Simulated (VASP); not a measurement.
Method: vdW-DF-cx, VASP's PBE PAW potentials (set 64) (plane waves; VASP).

A VASP calculation is set up with these files.

**INCAR**
```
SYSTEM = MnSb
PREC = Accurate
ENCUT = 520
EDIFF = 1E-7
NELM = 100
ALGO = Normal
LREAL = .FALSE.
LASPH = .TRUE.
ISMEAR = 1
SIGMA = 0.1
GGA = CX
LUSE_VDW = .TRUE.
AGGAC = 0.0
LMAXMIX = 4
ISPIN = 2
MAGMOM = 2.9 2.9 -0.1 -0.1
LORBIT = 10
LWAVE = .FALSE.
LCHARG = .FALSE.
ISIF = 4
IBRION = 2
NSW = 30
EDIFFG = -0.01
```

### POSCAR
```
MnSb
1.0
  2.0390841729  -3.5317974644   0.0000000000
  2.0390841729   3.5317974644   0.0000000000
  0.0000000000   0.0000000000   5.5749265253
Mn Sb
2 2
Cartesian
  4.0781683458   0.0000000000   2.7874632627
  4.0781683458   0.0000000000   0.0000000000
  2.0390841729   1.1772681760   1.3937316313
  2.0390841729  -1.1772681760   4.1811948940
```

KPOINTS:
```
Automatic mesh
0
Gamma
9 9 6
0 0 0
```

POTCAR, in this order: Mn_pv Sb (PBE.64 set). Program: vasp_std.

Output

**OSZICAR**
```
       N       E                     dE             d eps       ncg     rms          rms(c)
DAV:   1     0.318652873247E+03    0.31865E+03   -0.19116E+04  5464   0.144E+03
DAV:   2    -0.133807809233E+01   -0.31999E+03   -0.30993E+03  4971   0.391E+02
DAV:   3    -0.183196655770E+02   -0.16982E+02   -0.16341E+02  5822   0.966E+01
DAV:   4    -0.187146384623E+02   -0.39497E+00   -0.39335E+00  5259   0.141E+01
DAV:   5    -0.187223398197E+02   -0.77014E-02   -0.76998E-02  5767   0.236E+00    0.151E+01
DAV:   6    -0.204838148980E+02   -0.17615E+01   -0.37484E+01  5118   0.599E+01    0.207E+01
DAV:   7    -0.167000225733E+02    0.37838E+01   -0.15424E+01  5016   0.422E+01    0.602E+00
DAV:   8    -0.167987271710E+02   -0.98705E-01   -0.81796E-01  4934   0.484E+00    0.299E+00
DAV:   9    -0.168054136351E+02   -0.66865E-02   -0.21196E-01  5232   0.370E+00    0.130E+00
DAV:  10    -0.168088808954E+02   -0.34673E-02   -0.17788E-02  5040   0.865E-01    0.836E-01
DAV:  11    -0.168097955182E+02   -0.91462E-03   -0.22658E-03  5529   0.420E-01    0.430E-01
DAV:  12    -0.168098555521E+02   -0.60034E-04   -0.11661E-03  5639   0.314E-01    0.204E-01
DAV:  13    -0.168098422481E+02    0.13304E-04   -0.17530E-04  5160   0.105E-01    0.136E-01
DAV:  14    -0.168098849160E+02   -0.42668E-04   -0.10696E-04  5447   0.893E-02    0.383E-02
DAV:  15    -0.168098831653E+02    0.17507E-05   -0.10256E-05  4954   0.227E-02    0.154E-02
DAV:  16    -0.168098834511E+02   -0.28580E-06   -0.78612E-07  5059   0.689E-03    0.342E-03
DAV:  17    -0.168098833176E+02    0.13350E-06   -0.16416E-07  3094   0.304E-03    0.194E-03
DAV:  18    -0.168098833650E+02   -0.47434E-07   -0.26865E-08  2434   0.108E-03
   1 F= -.16809883E+02 E0= -.16810611E+02  d E =-.168099E+02  mag=     6.2620
```

### OUTCAR
```
------------------------ aborting loop because EDIFF is reached ----------------------------------------
  FORCE on cell =-STRESS in cart. coord.  units (eV):
  Direction    XX          YY          ZZ          XY          YZ          ZX
  --------------------------------------------------------------------------------------
  Total       -1.4192875     -1.4192876     -1.3941006      0.0000000      0.0000000      0.0000000
  in kB      -28.3191931    -28.3191943    -27.8166358      0.0000000      0.0000000      0.0000000
  external PRESSURE =     -28.1516744 kB  Pullay stress =       0.0000000 kB
  volume of cell :       80.30
      direct lattice vectors                 reciprocal lattice vectors
     2.039084173 -3.531797464  0.000000000     0.245208122 -0.141570972  0.000000000
     2.039084173  3.531797464  0.000000000     0.245208122  0.141570972  0.000000000
     0.000000000  0.000000000  5.574926525     0.000000000  0.000000000  0.179374561
 POSITION                                       TOTAL-FORCE (eV/Angst)
 -----------------------------------------------------------------------------------
      0.00000      0.00000      2.78746        -0.000000      0.000000     -0.000000
      0.00000      0.00000      0.00000        -0.000000      0.000000     -0.000000
      2.03908      1.17727      1.39373         0.000000     -0.000000      0.000000
      2.03908     -1.17727      4.18119         0.000000      0.000000     -0.000000
 -----------------------------------------------------------------------------------
    total drift:                               -0.000000      0.000000      0.000000
  FREE ENERGIE OF THE ION-ELECTRON SYSTEM (eV)
  ---------------------------------------------------
  free  energy   TOTEN  =       -16.8098833650 eV

  energy  without entropy=      -16.8120650018  energy(sigma->0) =      -16.81061058

 total charge

# of ion       s       p       d       tot
------------------------------------------
    1        0.288   6.237   5.093  11.618
    2        0.288   6.237   5.093  11.618
    3        1.134   1.291   0.050   2.475
    4        1.134   1.291   0.050   2.475
--------------------------------------------------
tot          2.845  15.055  10.287  28.187

 magnetization (x)

# of ion       s       p       d       tot
------------------------------------------
    1        0.030   0.026   3.093   3.150
    2        0.030   0.026   3.093   3.150
    3        0.003  -0.124   0.007  -0.114
    4        0.003  -0.124   0.007  -0.114
--------------------------------------------------
tot          0.066  -0.195   6.200   6.072

 reached required accuracy - stopping structural energy minimisation
```
(Selected blocks of OUTCAR.)

The compound is MnSb in the NiAs type structure. This cell is one point of a volume scan, at 1.06 of the reference volume.
